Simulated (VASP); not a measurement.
Computed with PBE GGA, VASP's PBE PAW potentials (set 64) (plane waves; VASP).

The input files of a VASP run:

INCAR:
```
LWAVE  =  .FALSE.
NELMIN  =  4
ALGO  =  Normal   ! blocked Davidson
SIGMA  =  0.05   ! width (eV)
LORBIT  =  11   ! lm-projected
LVHAR  =  .TRUE.
LREAL  =  Auto
ISMEAR  =  0   ! Gaussian
LCHARG  =  .FALSE.
LDIPOL  =  .TRUE.
SYSTEM  =  CeO2(110) slab
GGA  =  PE
PREC  =  Normal
NELM  =  100   ! most electronic steps
EDIFF  =  1E-6   ! SCF stop (eV)
LMAXMIX  =  6   ! l cut-off of mixed one-centre charges
DIPOL  =  0.5 0.5 0.5
LASPH  =  .TRUE.   ! aspherical one-centre terms
IDIPOL  =  3
ENCUT  =  450
```

File POSCAR:
```
CeO2(110) slab
26.7403990
  0.1444855110   0.0000000000   0.0000000000
  0.0000000000   0.2043333524   0.0000000000
  0.0000000000   0.0000000000   0.9999999862
Ce O
6 12
Cart
  0.0000000000   0.0000000000   0.3257325326
  0.0722427555   0.1021666762   0.3872225888
  0.0000000000   0.0000000000   0.4660370046
  0.0722427555   0.1021666762   0.5339629816
  0.0000000000   0.0000000000   0.6127773974
  0.0722427555   0.1021666762   0.6742674536
  0.0722427555   0.0484045268   0.3202504141
  0.0000000000   0.0508534957   0.3912788670
  0.0000000000   0.1534798568   0.3912788670
  0.0722427555   0.1559288256   0.3202504141
  0.0722427555   0.0509874285   0.4636258301
  0.0000000000   0.0511792477   0.5363741561
  0.1444855110   0.1531541047   0.5363741561
  0.0722427555   0.1533459239   0.4636258301
  0.0722427555   0.0513131805   0.6087211192
  0.0000000000   0.0537621494   0.6797495721
  0.0000000000   0.1505712030   0.6797495721
  0.0722427555   0.1530201719   0.6087211192
```

KPOINTS:
```
Automatic mesh
0
Gamma
5 4 1
0 0 0
```

POTCAR, in this order: Ce O (PBE.64 set). Program: vasp_std. Read from the step before: WAVECAR.

Output

**OUTCAR**
```
 ion  position               nearest neighbor table
   1  0.000  0.000  0.326-   8 2.22   9 2.22   7 2.33  10 2.33   7 2.33  10 2.33
   2  0.500  0.500  0.387-   7 2.30  10 2.30   9 2.37   8 2.37   8 2.37   9 2.37  11 2.46  14 2.46
  LATTYP: Found a simple orthorhombic cell.
 ALAT       =     3.8636002133
 B/A-ratio  =     1.4142134464
 C/A-ratio  =     6.9211091094
 Subroutine PRICEL returns:
 Original cell was already a primitive cell.
 Subroutine GETGRP returns: Found  8 space group operations
The static configuration has the point symmetry C_2v.
 The point group associated with its full space group is D_2h.
The dynamic configuration has the point symmetry C_2v.
 Subroutine INISYM returns: Found  8 space group operations
 Subroutine IBZKPT returns following result:
 Found      9 irreducible k-points:

 Following reciprocal coordinates:
            Coordinates               Weight
  0.000000  0.000000  0.000000      1.000000
  0.200000  0.000000  0.000000      2.000000
  0.400000  0.000000  0.000000      2.000000
  0.000000  0.250000  0.000000      2.000000
  0.200000  0.250000  0.000000      4.000000
  0.400000  0.250000  0.000000      4.000000
  0.000000  0.500000  0.000000      1.000000
  0.200000  0.500000  0.000000      2.000000
  0.400000  0.500000  0.000000      2.000000
   k-points           NKPTS =      9   k-points in BZ     NKDIM =      9   number of bands    NBANDS=     86
   number of dos      NEDOS =    301   number of ions     NIONS =     18
   total plane-waves  NPLWV =  78400
   dimension x,y,z NGX =    20 NGY =   28 NGZ =  140
   dimension x,y,z NGXF=    40 NGYF=   56 NGZF=  280
   ions per type =               6  12
   PREC   = normal    normal or accurate (medium, high low for compatibility)
   ISTART =      1    job   : 0-new  1-cont  2-samecut
   ICHARG =      0    charge: 1-file 2-atom 10-const
   ISPIN  =      1    spin polarized calculation?
   LNONCOLLINEAR =      F non collinear calculations
   LSORBIT =      F    spin-orbit coupling
...
```

File OSZICAR:
```
       N       E                     dE             d eps       ncg     rms          rms(c)
DAV:   1    -0.154861972575E+03   -0.15486E+03   -0.39854E-03  2392   0.242E-01    0.168E-01
DAV:   2    -0.154862413982E+03   -0.44141E-03   -0.15624E-02  2600   0.534E-01    0.305E-01
DAV:   3    -0.154861606206E+03    0.80778E-03   -0.52691E-03  2696   0.349E-01    0.453E-02
DAV:   4    -0.154861615204E+03   -0.89982E-05   -0.45570E-04  2448   0.924E-02    0.364E-02
DAV:   5    -0.154861610181E+03    0.50230E-05   -0.49185E-05  2512   0.337E-02    0.124E-02
DAV:   6    -0.154861608956E+03    0.12253E-05   -0.80121E-06  1760   0.129E-02    0.558E-03
DAV:   7    -0.154861609163E+03   -0.20671E-06   -0.39691E-06  1632   0.999E-03
   1 F= -.15486161E+03 E0= -.15486161E+03  d E =-.474852E-14
```

### OUTCAR
```
------------------------ aborting loop because EDIFF is reached ----------------------------------------
  FORCE on cell =-STRESS in cart. coord.  units (eV):
  Direction    XX          YY          ZZ          XY          YZ          ZX
  --------------------------------------------------------------------------------------
  Total      -10.7526509     -0.1197682     -2.7721840      0.0000000      0.0000000      0.0000000
  in kB      -30.5182009     -0.3399264     -7.8680195      0.0000000      0.0000000      0.0000000
  external PRESSURE =     -12.9087156 kB  Pullay stress =       0.0000000 kB
  volume of cell :      564.50
      direct lattice vectors                 reciprocal lattice vectors
     3.863600213  0.000000000  0.000000000     0.258825951  0.000000000  0.000000000
     0.000000000  5.463955373  0.000000000     0.000000000  0.183017600  0.000000000
     0.000000000  0.000000000 26.740398631     0.000000000  0.000000000  0.037396600
 POSITION                                       TOTAL-FORCE (eV/Angst)
 -----------------------------------------------------------------------------------
      0.00000      0.00000      8.71022        -0.000000      0.000000      0.008692
      1.93180      2.73198     10.35449        -0.000000      0.000000      0.011810
      0.00000      0.00000     12.46202        -0.000000      0.000000     -0.024268
      1.93180      2.73198     14.27838        -0.000000      0.000000      0.024268
      0.00000      0.00000     16.38591        -0.000000      0.000000     -0.011810
      1.93180      2.73198     18.03018        -0.000000      0.000000     -0.008692
      1.93180      1.29436      8.56362         0.000000      0.000429      0.020167
      0.00000      1.35984     10.46295        -0.000000      0.005153     -0.002086
      0.00000      4.10411     10.46295        -0.000000     -0.005153     -0.002086
      1.93180      4.16960      8.56362        -0.000000     -0.000429      0.020167
      1.93180      1.36342     12.39754        -0.000000      0.001965      0.013506
      0.00000      1.36855     14.34286        -0.000000     -0.001965     -0.013506
      0.00000      4.09540     14.34286        -0.000000      0.001965     -0.013506
      1.93180      4.10053     12.39754         0.000000     -0.001965      0.013506
      1.93180      1.37213     16.27745        -0.000000     -0.005153      0.002086
      0.00000      1.43762     18.17677        -0.000000     -0.000429     -0.020167
      0.00000      4.02633     18.17677        -0.000000      0.000429     -0.020167
      1.93180      4.09182     16.27745        -0.000000      0.005153      0.002086
 -----------------------------------------------------------------------------------
    total drift:                                0.000000      0.000000      0.000000
  FREE ENERGIE OF THE ION-ELECTRON SYSTEM (eV)
  ---------------------------------------------------
  free  energy   TOTEN  =      -154.8616091629 eV

  energy  without entropy=     -154.8616091629  energy(sigma->0) =     -154.86160916

 total charge

# of ion       s       p       d       f       tot
--------------------------------------------------
    1        2.019   5.765   0.934   1.006   9.724
    2        2.010   5.804   0.857   0.950   9.621
    3        2.011   5.806   0.857   0.949   9.623
    4        2.011   5.806   0.857   0.949   9.623
    5        2.010   5.804   0.857   0.950   9.621
    6        2.019   5.765   0.934   1.006   9.724
    7        1.589   3.388   0.000   0.000   4.977
    8        1.587   3.448   0.000   0.000   5.034
    9        1.587   3.448   0.000   0.000   5.034
   10        1.589   3.388   0.000   0.000   4.977
   11        1.585   3.427   0.000   0.000   5.012
   12        1.585   3.427   0.000   0.000   5.012
   13        1.585   3.427   0.000   0.000   5.012
   14        1.585   3.427   0.000   0.000   5.012
   15        1.587   3.448   0.000   0.000   5.034
   16        1.589   3.388   0.000   0.000   4.977
   17        1.589   3.388   0.000   0.000   4.977
   18        1.587   3.448   0.000   0.000   5.034
--------------------------------------------------
tot         31.124  75.800   5.296   5.810 118.029
```
(Selected blocks of OUTCAR.)

At this cut-off the stress carries a Pulay error, which pulls relaxed volumes low.

The cell is a thin slab with vacuum, built from CeO2 (fluorite): (110) face. The run is not spin-polarised, so no magnetic state was tried.
